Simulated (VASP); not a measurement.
Computed with r2SCAN meta-GGA, VASP's PBE PAW potentials (set 64) (plane waves; VASP).

The input files of a VASP run:

POSCAR:
```
CsPbCl3
1.0
  5.6100000000   0.0000000000   0.0000000000
  0.0000000000   5.6100000000   0.0000000000
  0.0000000000   0.0000000000   5.6100000000
Cs Pb Cl
1 1 3
direct
  0.0000000000   0.0000000000   0.0000000000
  0.5000000000   0.5000000000   0.5000000000
  0.5000000000   0.0000000000   0.5000000000
  0.0000000000   0.5000000000   0.5000000000
  0.5000000000   0.5000000000   0.0000000000
```

KPOINTS:
```
kpoints
0
G
 4 4 4
0 0 0
```

INCAR:
```
ALGO=Normal
EDIFF=1E-6
EDIFFG=-0.02
ENCUT=520
IBRION=2
ISIF=3
ISMEAR=0
LASPH=T
LCHARG=F
LMAXMIX=4
LMIXTAU=T
LREAL=F
LWAVE=F
METAGGA=R2SCAN
NELM=100
NSW=60
PREC=Accurate
SIGMA=0.05
SYSTEM=CsPbCl3
```

POTCAR, in this order: Cs_sv Pb_d Cl (PBE.64 set). Program: vasp_std.

The resulting files:

OSZICAR:
```
       N       E                     dE             d eps       ncg     rms          rms(c)
DAV:   1     0.323673920891E+03    0.32367E+03   -0.19874E+04   520   0.157E+03
DAV:   2    -0.703432215919E+02   -0.39402E+03   -0.38601E+03   664   0.355E+02
DAV:   3    -0.117332935915E+03   -0.46990E+02   -0.46560E+02   616   0.133E+02
DAV:   4    -0.119372666342E+03   -0.20397E+01   -0.20347E+01   712   0.351E+01
DAV:   5    -0.119425965298E+03   -0.53299E-01   -0.53267E-01   650   0.463E+00    0.555E+00
DAV:   6    -0.112070565811E+03    0.73554E+01   -0.38153E+00   684   0.295E+01    0.490E+00
DAV:   7    -0.106815381272E+03    0.52552E+01   -0.15884E+00   544   0.867E+00    0.185E+00
DAV:   8    -0.108012313319E+03   -0.11969E+01   -0.10814E+00   640   0.674E+00    0.142E+00
DAV:   9    -0.107850740168E+03    0.16157E+00   -0.46195E-01   544   0.633E+00    0.118E+00
DAV:  10    -0.108140112406E+03   -0.28937E+00   -0.31904E-01   556   0.563E+00    0.443E-01
DAV:  11    -0.108147930324E+03   -0.78179E-02   -0.67348E-02   716   0.208E+00    0.412E-01
DAV:  12    -0.108140467747E+03    0.74626E-02   -0.31763E-03   664   0.558E-01    0.304E-01
DAV:  13    -0.108146678033E+03   -0.62103E-02   -0.16816E-02   568   0.161E+00    0.109E-01
DAV:  14    -0.108149737280E+03   -0.30592E-02   -0.93116E-03   534   0.104E+00    0.998E-02
DAV:  15    -0.108149556266E+03    0.18101E-03   -0.33885E-04   680   0.176E-01    0.107E-01
DAV:  16    -0.108151906331E+03   -0.23501E-02   -0.11227E-03   548   0.377E-01    0.357E-02
DAV:  17    -0.108151673318E+03    0.23301E-03   -0.51962E-04   596   0.207E-01    0.287E-02
DAV:  18    -0.108152242898E+03   -0.56958E-03   -0.22919E-04   538   0.171E-01    0.468E-03
DAV:  19    -0.108152232191E+03    0.10708E-04   -0.82275E-06   728   0.289E-02    0.856E-03
DAV:  20    -0.108152275443E+03   -0.43252E-04   -0.12528E-05   552   0.398E-02    0.469E-03
DAV:  21    -0.108152280173E+03   -0.47302E-05   -0.18952E-06   520   0.147E-02    0.207E-03
DAV:  22    -0.108152282369E+03   -0.21953E-05   -0.14766E-06   404   0.121E-02    0.360E-04
DAV:  23    -0.108152282525E+03   -0.15604E-06   -0.34185E-07   360   0.723E-03
   1 F= -.10815228E+03 E0= -.10815228E+03  d E =-.108152E+03
       N       E                     dE             d eps       ncg     rms          rms(c)
DAV:   1    -0.108429720419E+03   -0.27744E+00   -0.82898E+00   690   0.335E+01    0.310E+00
DAV:   2    -0.108205843087E+03    0.22388E+00   -0.48329E-01   654   0.745E+00    0.106E+00
DAV:   3    -0.108163189012E+03    0.42654E-01   -0.16240E-01   634   0.422E+00    0.425E-01
DAV:   4    -0.108166277912E+03   -0.30889E-02   -0.26082E-02   656   0.175E+00    0.144E-01
DAV:   5    -0.108166875390E+03   -0.59748E-03   -0.98302E-03   520   0.102E+00    0.683E-02
DAV:   6    -0.108168433506E+03   -0.15581E-02   -0.40779E-03   520   0.643E-01    0.455E-02
DAV:   7    -0.108169386378E+03   -0.95287E-03   -0.19246E-03   520   0.412E-01    0.200E-02
DAV:   8    -0.108169716285E+03   -0.32991E-03   -0.35314E-04   520   0.175E-01    0.596E-03
DAV:   9    -0.108169771039E+03   -0.54755E-04   -0.57068E-05   556   0.738E-02    0.280E-03
DAV:  10    -0.108169784480E+03   -0.13441E-04   -0.14435E-05   560   0.418E-02    0.380E-03
DAV:  11    -0.108169790810E+03   -0.63295E-05   -0.22081E-06   448   0.178E-02    0.649E-04
DAV:  12    -0.108169789801E+03    0.10085E-05   -0.78630E-07   344   0.799E-03    0.571E-04
DAV:  13    -0.108169790990E+03   -0.11891E-05   -0.59484E-07   330   0.803E-03    0.183E-04
DAV:  14    -0.108169791026E+03   -0.35951E-07   -0.51562E-08   280   0.266E-03
   2 F= -.10816979E+03 E0= -.10816979E+03  d E =-.175085E-01
       N       E                     dE             d eps       ncg     rms          rms(c)
DAV:   1    -0.108175957025E+03   -0.61660E-02   -0.18214E-01   690   0.479E+00    0.469E-01
DAV:   2    -0.108170886567E+03    0.50705E-02   -0.10775E-02   646   0.114E+00    0.158E-01
DAV:   3    -0.108170002316E+03    0.88425E-03   -0.35970E-03   640   0.629E-01    0.663E-02
DAV:   4    -0.108169890339E+03    0.11198E-03   -0.56485E-04   648   0.255E-01    0.214E-02
DAV:   5    -0.108170046355E+03   -0.15602E-03   -0.20762E-04   520   0.144E-01    0.102E-02
DAV:   6    -0.108170040186E+03    0.61690E-05   -0.83171E-05   520   0.920E-02    0.669E-03
DAV:   7    -0.108170064506E+03   -0.24320E-04   -0.48322E-05   520   0.652E-02    0.338E-03
DAV:   8    -0.108170072417E+03   -0.79109E-05   -0.67954E-06   524   0.241E-02    0.119E-03
DAV:   9    -0.108170072959E+03   -0.54200E-06   -0.14071E-06   388   0.117E-02
   3 F= -.10817007E+03 E0= -.10817007E+03  d E =-.177904E-01
```

File OUTCAR:
```
------------------------ aborting loop because EDIFF is reached ----------------------------------------
  FORCE on cell =-STRESS in cart. coord.  units (eV):
  Direction    XX          YY          ZZ          XY          YZ          ZX
  --------------------------------------------------------------------------------------
  Total        0.0036774      0.0036774      0.0036774     -0.0000000      0.0000000     -0.0000000
  in kB        0.0322355      0.0322355      0.0322355     -0.0000000      0.0000000     -0.0000000
  external PRESSURE =       0.0322355 kB  Pullay stress =       0.0000000 kB
  volume of cell :      182.77
      direct lattice vectors                 reciprocal lattice vectors
     5.675066179 -0.000000000  0.000000000     0.176209399 -0.000000000  0.000000000
     0.000000000  5.675066179  0.000000000     0.000000000  0.176209399  0.000000000
    -0.000000000 -0.000000000  5.675066179    -0.000000000 -0.000000000  0.176209399
 POSITION                                       TOTAL-FORCE (eV/Angst)
 -----------------------------------------------------------------------------------
      0.00000      0.00000      0.00000         0.000000      0.000000      0.000000
      2.83753      2.83753      2.83753        -0.000000     -0.000000      0.000000
      2.83753     -0.00000      2.83753         0.000000      0.000000      0.000000
     -0.00000      2.83753      2.83753         0.000000      0.000000      0.000000
      2.83753      2.83753      0.00000         0.000000      0.000000      0.000000
 -----------------------------------------------------------------------------------
    total drift:                                0.000000     -0.000000     -0.000000
  FREE ENERGIE OF THE ION-ELECTRON SYSTEM (eV)
  ---------------------------------------------------
  free  energy   TOTEN  =      -108.1700729589 eV

  energy  without entropy=     -108.1700729589  energy(sigma->0) =     -108.17007296

 reached required accuracy - stopping structural energy minimisation
```
(Selected blocks of OUTCAR.)

CONTCAR:
```
CsPbCl3
   1.00000000000000
     5.6750661787131031   -0.0000000000000000    0.0000000000000000
     0.0000000000000000    5.6750661787131031    0.0000000000000000
    -0.0000000000000000   -0.0000000000000000    5.6750661787131031
  Cs              Pb              Cl
     1     1     3
Direct
     0.0000000000000000    0.0000000000000000    0.0000000000000000
     0.5000000000000000    0.5000000000000000    0.5000000000000000
     0.5000000000000000    0.0000000000000000    0.5000000000000000
     0.0000000000000000    0.5000000000000000    0.5000000000000000
     0.5000000000000000    0.5000000000000000    0.0000000000000000
```

Energy and stress use the plane-wave basis of the starting cell.

The compound is CsPbCl3 in the cubic perovskite structure, the ideal cubic form; the compound distorts at low or room temperature. This run relaxes it. Symmetry was kept, so distortions that lower it aren't found. The start is a generated ideal cell with a = 5.61 Å, and this is the first relaxation pass.
